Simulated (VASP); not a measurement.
# WSeS: single point with PBE+D3(BJ)

WSeS, a slab with vacuum:

```xyz
6
Lattice="3.2215 0.0000 0.0000 -1.6108 2.7899 0.0000 0.0000 0.0000 24.0220" Properties=species:S:1:pos:R:3 pbc="T T T"
W     0.0000    0.0000    6.2185
W    -0.2685    0.4650   12.6995
S     0.0000    1.8599    7.7610
S    -0.2685    2.3249   14.2420
Se    0.0000    1.8599    4.5000
Se   -0.2685    2.3249   10.9810
```

The cell was built by a generator and needn't be a form met in nature.

The cell isn't the ideal one: upper layer slid by (0/6, 1/6) of the cell.

- Program: VASP 6.6.1
- Task: single point
- Functional: PBE
- Dispersion: D3(BJ)
- Potentials or basis: VASP PAW PBE potentials, release 64 (W_sv, S, Se)
- Cutoff: 520 eV
- k mesh: 9 × 9 × 1
- Occupations: gaussian, width 0.05 eV
- Spin: no spin polarisation

The largest force is 0.240 eV/Å. The band gap on the k mesh is 1.14 eV, indirect (least direct gap 1.20 eV) and the dispersion energy per atom is -0.378 eV.

Forces in eV/Å, atoms in the order of the input:
```
W    0.008 -0.015  0.065
W   -0.009  0.017  0.053
S    0.043 -0.073 -0.225
S    0.000 -0.002  0.002
Se  -0.001  0.000 -0.042
Se  -0.041  0.072  0.146
```

Levels at points of the mesh, in eV from the valence-band top:
| k point | band 22 | band 23 | band 24 | band 25 | band 26 | band 27 | band 28 | band 29 | band 30 | band 31 |
| --- | --- | --- | --- | --- | --- | --- | --- | --- | --- | --- |
| (0.00, 0.00, 0.00) | -1.89 | -1.28 | -1.28 | -0.70 | 0.00 | 2.26 | 2.27 | 2.55 | 2.55 | 2.91 |

Run time: 9.1 min on 1 thread of Intel(R) Xeon(R) Platinum 8259CL CPU @ 2.50GHz (Skylake/Cascade Lake), on a shared host, peak memory 0.5 GiB.

Caveat: spin-orbit coupling is left out, which moves the levels of the heavy elements.
